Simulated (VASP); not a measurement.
Level of theory: r2SCAN meta-GGA, VASP's PBE PAW potentials (set 64) (plane waves; VASP).

VASP input:

File KPOINTS:
```
K-points
0
gamma
12 12 12
0 0 0
```

### POSCAR
```
Cr
1
    2.9614736429     0.0000000000     0.0000000000
    0.0000000000     2.9614736429     0.0000000000
    0.0000000000     0.0000000000     2.9614736429
Cr
2
Direct
  0.0000000000   0.0000000000   0.0000000000
  0.5000000000   0.5000000000   0.5000000000
```

INCAR:
```
ISMEAR = 1
LREAL = F
ENCUT = 480   ! plane-wave cut-off (eV)
METAGGA = R2SCAN
LORBIT = 10
ISPIN = 2   ! spin-polarised
LCHARG = F
ALGO = Normal
EDIFF = 1E-7   ! SCF stop (eV)
PREC = Accurate
NELM = 100   ! most electronic steps
MAGMOM = 2.7 -2.7
SIGMA = 0.1   ! width (eV)
LMAXMIX = 4
LMIXTAU = T
LWAVE = F
LASPH = T   ! aspherical one-centre terms
ISIF = 2   ! forces and stress, cell fixed
SYSTEM = Cr
```

POTCAR, in this order: Cr_pv (PBE.64 set). Program: vasp_std.

What VASP printed:

File OSZICAR:
```
       N       E                     dE             d eps       ncg     rms          rms(c)
DAV:   1     0.219438992569E+03    0.21944E+03   -0.14222E+04  5392   0.175E+03
DAV:   2    -0.284732307284E+02   -0.24791E+03   -0.24622E+03  5488   0.504E+02
DAV:   3    -0.373957544436E+02   -0.89225E+01   -0.88224E+01  7248   0.108E+02
DAV:   4    -0.375474022092E+02   -0.15165E+00   -0.15162E+00  6904   0.138E+01
DAV:   5    -0.375514910195E+02   -0.40888E-02   -0.40887E-02  8440   0.152E+00    0.200E+01
DAV:   6    -0.298318570529E+02    0.77196E+01   -0.33069E+01  5840   0.740E+01    0.110E+01
DAV:   7    -0.299839167669E+02   -0.15206E+00   -0.19682E+00  5776   0.174E+01    0.462E+00
DAV:   8    -0.301036875816E+02   -0.11977E+00   -0.29161E-01  9392   0.354E+00    0.340E+00
DAV:   9    -0.301302917813E+02   -0.26604E-01   -0.55558E-02  6632   0.129E+00    0.301E+00
DAV:  10    -0.301415427071E+02   -0.11251E-01   -0.15713E-01  7216   0.324E+00    0.126E+00
DAV:  11    -0.301454270676E+02   -0.38844E-02   -0.76471E-03  6400   0.961E-01    0.518E-01
DAV:  12    -0.301454124238E+02    0.14644E-04   -0.21020E-03  8096   0.459E-01    0.392E-01
DAV:  13    -0.301452039092E+02    0.20851E-03   -0.36463E-04  6728   0.216E-01    0.128E-01
DAV:  14    -0.301451224338E+02    0.81475E-04   -0.19264E-04  6928   0.981E-02    0.897E-02
DAV:  15    -0.301451545612E+02   -0.32127E-04   -0.16791E-05  5832   0.552E-02    0.380E-02
DAV:  16    -0.301451351281E+02    0.19433E-04   -0.54845E-06  8392   0.192E-02    0.524E-03
DAV:  17    -0.301451346960E+02    0.43203E-06   -0.52142E-07  6144   0.551E-03    0.194E-03
DAV:  18    -0.301451355232E+02   -0.82713E-06   -0.94736E-08  3048   0.404E-03    0.192E-03
DAV:  19    -0.301451358067E+02   -0.28356E-06   -0.34086E-08  2864   0.138E-03    0.681E-04
DAV:  20    -0.301451354220E+02    0.38477E-06   -0.81730E-09  2768   0.798E-04    0.276E-04
DAV:  21    -0.301451354821E+02   -0.60110E-07   -0.24115E-09  2776   0.367E-04
   1 F= -.30145135E+02 E0= -.30145169E+02  d E =0.102037E-03  mag=    -0.0000
```

OUTCAR:
```
------------------------ aborting loop because EDIFF is reached ----------------------------------------
  FORCE on cell =-STRESS in cart. coord.  units (eV):
  Direction    XX          YY          ZZ          XY          YZ          ZX
  --------------------------------------------------------------------------------------
  Total       -0.0061685     -0.0061685     -0.0061685      0.0000000     -0.0000000      0.0000000
  in kB       -0.3805075     -0.3805075     -0.3805075      0.0000000     -0.0000000      0.0000000
  external PRESSURE =      -0.3805075 kB  Pullay stress =       0.0000000 kB
  volume of cell :       25.97
      direct lattice vectors                 reciprocal lattice vectors
     2.961473643  0.000000000  0.000000000     0.337669728  0.000000000  0.000000000
     0.000000000  2.961473643  0.000000000     0.000000000  0.337669728  0.000000000
     0.000000000  0.000000000  2.961473643     0.000000000  0.000000000  0.337669728
 POSITION                                       TOTAL-FORCE (eV/Angst)
 -----------------------------------------------------------------------------------
      0.00000      0.00000      0.00000        -0.000000     -0.000000     -0.000000
      1.48074      1.48074      1.48074         0.000000      0.000000      0.000000
 -----------------------------------------------------------------------------------
    total drift:                                0.000000      0.000000     -0.000000
  FREE ENERGIE OF THE ION-ELECTRON SYSTEM (eV)
  ---------------------------------------------------
  free  energy   TOTEN  =       -30.1451354821 eV

  energy  without entropy=      -30.1452375193  energy(sigma->0) =      -30.14516949

 total charge

# of ion       s       p       d       tot
------------------------------------------
    1        0.655   6.354   4.068  11.077
    2        0.655   6.354   4.068  11.077
--------------------------------------------------
tot          1.310  12.709   8.135  22.153

 magnetization (x)

# of ion       s       p       d       tot
------------------------------------------
    1        0.094   0.043   2.540   2.677
    2       -0.094  -0.043  -2.540  -2.677
--------------------------------------------------
tot          0.000   0.000   0.000   0.000
```
(Selected blocks of OUTCAR.)

OUTCAR:
```
 val. band max:        9.8281599180   @ k =   0.5000   0.0833   0.0000

 cond. band min:       9.8887715435   @ k =   0.5000   0.5000   0.0833


 Fermi energy:         9.8544561350

 spin component 1

 k-point     1 :       0.0000    0.0000    0.0000
  band No.  band energies     occupation
      1     -36.3801      1.00000
      2     -36.3801      1.00000
      3     -36.3801      1.00000
      4     -32.9684      1.00000
      5     -32.9683      1.00000
      6     -32.9683      1.00000
      7       1.4276      1.00000
      8       5.6836      1.00000
      9       5.6836      1.00000
     10       8.2703      1.00000
     11       8.2703      1.00000
     12       8.2703      1.00000
     13      10.8003     -0.00000
     14      11.4128     -0.00000
     15      11.4128     -0.00000
     16      12.9363      0.00000

 k-point     2 :       0.0833    0.0000    0.0000
  band No.  band energies     occupation
      1     -36.3870      1.00000
      2     -36.3785      1.00000
      3     -36.3785      1.00000
      4     -32.9781      1.00000
      5     -32.9689      1.00000
      6     -32.9689      1.00000
      7       1.5723      1.00000
      8       5.7507      1.00000
      9       5.7507      1.00000
     10       8.2435      1.00000
     11       8.2435      1.00000
     12       8.2991      1.00000
     13      10.7997     -0.00000
     14      11.3236     -0.00000
     15      11.4414     -0.00000
     16      12.7551      0.00000

 k-point     3 :       0.1667    0.0000    0.0000
  band No.  band energies     occupation
      1     -36.4058      1.00000
      2     -36.3742      1.00000
      3     -36.3741      1.00000
      4     -33.0048      1.00000
      5     -32.9703      1.00000
      6     -32.9703      1.00000
      7       1.9961      1.00000
      8       5.9274      1.00000
      9       5.9461      1.00000
     10       8.1714      1.00000
     11       8.1714      1.00000
...
```

The compound is Cr in the bcc, AFM order structure. It was relaxed first, which changed the volume by +9 %.
